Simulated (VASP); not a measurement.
VASP runs on ZnS (space group P6_3mc) share one base input (PBEsol GGA, plane waves, VASP's PBE PAW potentials (set 64)) and change the settings named in each case.

### POSCAR
```
ZnS
1
    3.7786850000     0.0000000000     0.0000000000
   -1.8893420000     3.2724360000     0.0000000000
    0.0000000000     0.0000000000    24.6968110000
Zn S
8 8
Direct
  0.3333330000   0.6666670000   0.7499100000
  0.6666670000   0.3333330000   0.2499100000
  0.3333330000   0.6666670000   0.1247900000
  0.6666670000   0.3333330000   0.6247900000
  0.0000000000   0.0000000000   0.0000400000
  0.0000000000   0.0000000000   0.5000400000
  0.6666670000   0.3333330000   0.8753200000
  0.3333330000   0.6666670000   0.3753200000
  0.0000000000   0.0000000000   0.5937100000
  0.0000000000   0.0000000000   0.0937100000
  0.6666670000   0.3333330000   0.9689900000
  0.3333330000   0.6666670000   0.4689900000
  0.3333330000   0.6666670000   0.2185000000
  0.6666670000   0.3333330000   0.7185000000
  0.6666670000   0.3333330000   0.3439300000
  0.3333330000   0.6666670000   0.8439300000
```

**INCAR**
```
SYSTEM = ZnS
PREC = Accurate
ENCUT = 300
EDIFF = 1E-6
NELM = 100
ALGO = Normal
LREAL = Auto
LASPH = .TRUE.
ISMEAR = 0
SIGMA = 0.01
GGA = PS
LMAXMIX = 4
LWAVE = .FALSE.
LCHARG = .FALSE.
ISIF = 2
```

File KPOINTS:
```
kpoints
0
gamma
 7 7 1
0.5 0.5 0.5
```

POTCAR, in this order: Zn S (PBE.64 set). Program: vasp_std.

```
change                                 E(σ→0) (eV/atom)  pressure (GPa)
-------------------------------------  ----------------  --------------
base run                                        -3.7915            0.43
NBANDS = 72                                     -3.7915            0.51
NBANDS = 73                                     -3.7915            0.57
NBANDS = 74                                     -3.7915            0.36
NBANDS = 76                                     -3.7915            0.53
NBANDS = 80                                     -3.7915            0.41
NBANDS = 88                                     -3.7915            0.46
NBANDS = 104                                    -3.7915            0.42
NBANDS = 136                                    -3.7915            0.44
GGA removed, POTCAR Zn S (LDA.64 set)           -4.0992           -2.24
GGA = PE                                        -3.4094               …
GGA = RP                                        -3.0626            6.95
GGA = RE                                        -3.1099            6.21
```

**Question.** Complete the blank.

**Answer.** 
- GGA = PE, pressure (GPa): 4.26

Energies of different potentials or functionals have different zeros.  At 300 eV the pressure can carry a Pulay error. Its uneven scatter with NBANDS is numerical noise, not a trend.

Left out are runs that ran out of time, are held back, or changed the cell or the kind of run, fixed moments of cells without a moment, rows past the twelfth, gaps on odd meshes, pressures of charged cells and columns that move by less than the noise.

The structure comes from a computed database's ZnS entry; how it stands against other phases isn't given here. The cell was not relaxed at this level, its lattice was scaled by up to 2.5 %.
